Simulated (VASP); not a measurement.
Energy against volume of AlB₂ (AlB2 type). Computed with optB86b-vdW, VASP's PBE PAW potentials (set 64) (plane waves; VASP). Run with 520 eV cut-off, 12×12×9 Γ-centred mesh, first-order Methfessel-Paxton smearing of 0.10 eV, potentials Al B.

Shape and ions are relaxed at each volume.

| V (Å³/atom) | E (eV/atom) |
|---|---|
| 8.063 | -4.93431 |
| 8.320 | -4.94870 |
| 8.577 | -4.95306 |
| 8.835 | -4.94928 |

Task: Fit these four points and predict the energy of the run at 9.092 Å³/atom.

Result: A cubic in V^(−2/3), the third-order Birch-Murnaghan form, passes through the four points with V0 = 8.58 Å³/atom and B0 = 168 GPa, and gives -4.9390 eV/atom there. The run gave -4.9386 eV/atom, +0.4 meV/atom from the fit; all five points give B0 = 171 GPa.

The compound is AlB2 in the AlB2 type structure. It was relaxed first.
